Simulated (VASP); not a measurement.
Output of a VASP run:

**OSZICAR**
```
       N       E                     dE             d eps       ncg     rms          rms(c)
DAV:   1     0.148085829645E+03    0.14809E+03   -0.10159E+04  4295   0.157E+03
DAV:   2    -0.158941491129E+02   -0.16398E+03   -0.15945E+03  4645   0.424E+02
DAV:   3    -0.236558467172E+02   -0.77617E+01   -0.76773E+01  4683   0.938E+01
DAV:   4    -0.237728032038E+02   -0.11696E+00   -0.11687E+00  4938   0.111E+01
DAV:   5    -0.237743923196E+02   -0.15891E-02   -0.15904E-02  4785   0.113E+00    0.290E+01
DAV:   6    -0.196470852095E+02    0.41273E+01   -0.32955E+01  5436   0.727E+01    0.100E+01
DAV:   7    -0.186180442378E+02    0.10290E+01   -0.88207E+00  5027   0.372E+01    0.934E+00
DAV:   8    -0.184850205401E+02    0.13302E+00   -0.81307E-01  4670   0.136E+01    0.128E+00
DAV:   9    -0.184680631007E+02    0.16957E-01   -0.48938E-02  4591   0.322E+00    0.362E-01
DAV:  10    -0.184669797177E+02    0.10834E-02   -0.51697E-03  5508   0.943E-01    0.316E-01
DAV:  11    -0.184667632866E+02    0.21643E-03   -0.24113E-03  4335   0.656E-01    0.165E-01
DAV:  12    -0.184666997567E+02    0.63530E-04   -0.35093E-04  4325   0.269E-01    0.154E-02
DAV:  13    -0.184667032177E+02   -0.34611E-05   -0.36949E-06  4725   0.214E-02    0.132E-02
DAV:  14    -0.184667028445E+02    0.37323E-06   -0.15850E-06  4305   0.175E-02    0.193E-03
DAV:  15    -0.184667028028E+02    0.41709E-07   -0.30450E-08  2150   0.236E-03
   1 F= -.18466703E+02 E0= -.18466703E+02  d E =0.000000E+00
```

### OUTCAR
```
------------------------ aborting loop because EDIFF is reached ----------------------------------------
  FORCE on cell =-STRESS in cart. coord.  units (eV):
  Direction    XX          YY          ZZ          XY          YZ          ZX
  --------------------------------------------------------------------------------------
  Total       -0.0347814     -0.0347814     -0.0347814      0.0000000      0.0000000      0.0000000
  in kB       -3.1413549     -3.1413549     -3.1413549      0.0000000      0.0000000      0.0000000
  external PRESSURE =      -3.1413549 kB  Pullay stress =       0.0000000 kB
  volume of cell :       17.74
      direct lattice vectors                 reciprocal lattice vectors
     0.000000000  2.070000000  2.070000000    -0.241545894  0.241545894  0.241545894
     2.070000000  0.000000000  2.070000000     0.241545894 -0.241545894  0.241545894
     2.070000000  2.070000000  0.000000000     0.241545894  0.241545894 -0.241545894
  FREE ENERGIE OF THE ION-ELECTRON SYSTEM (eV)
  ---------------------------------------------------
  free  energy   TOTEN  =       -18.4667028028 eV

  energy  without entropy=      -18.4667028028  energy(sigma->0) =      -18.46670280

 total charge

# of ion       s       p       d       tot
------------------------------------------
    1        2.234   6.270   3.124  11.628
    2        1.250   2.505   0.000   3.755
--------------------------------------------------
tot          3.484   8.775   3.124  15.383
```
(Selected blocks of OUTCAR.)

**POSCAR**
```
VN
1
    0.0000000000     2.0700000000     2.0700000000
    2.0700000000     0.0000000000     2.0700000000
    2.0700000000     2.0700000000     0.0000000000
V N
1 1
Direct
  0.0000000000   0.0000000000   0.0000000000
  0.5000000000   0.5000000000   0.5000000000
```

Question: Reconstruct the remaining input files.

Answer: Several could match; the one computed here: the input of the run itself, revPBE GGA, plane waves, VASP's PBE PAW potentials (set 64).

File KPOINTS:
```
Automatic mesh
0
Gamma
17 17 17
0 0 0
```

INCAR:
```
ALGO = Normal
EDIFF = 1E-7
ENCUT = 520
GGA = RE
ISIF = 2
ISMEAR = -5
LASPH = T
LCHARG = T
LMAXMIX = 4
LORBIT = 11
LREAL = F
LWAVE = F
NEDOS = 601
NELM = 100
PREC = Accurate
SYSTEM = VN
```

POTCAR, in this order: V_sv N (PBE.64 set). Program: vasp_std.

For a metal the tetrahedron method with Blöchl corrections gives inexact stress and forces.

The compound is VN in the rock salt structure, which distorts at low temperature. The cell was not relaxed at this level. The run is not spin-polarised, so no magnetic state was tried. VASP warned that the highest band is occupied, so more bands are needed.
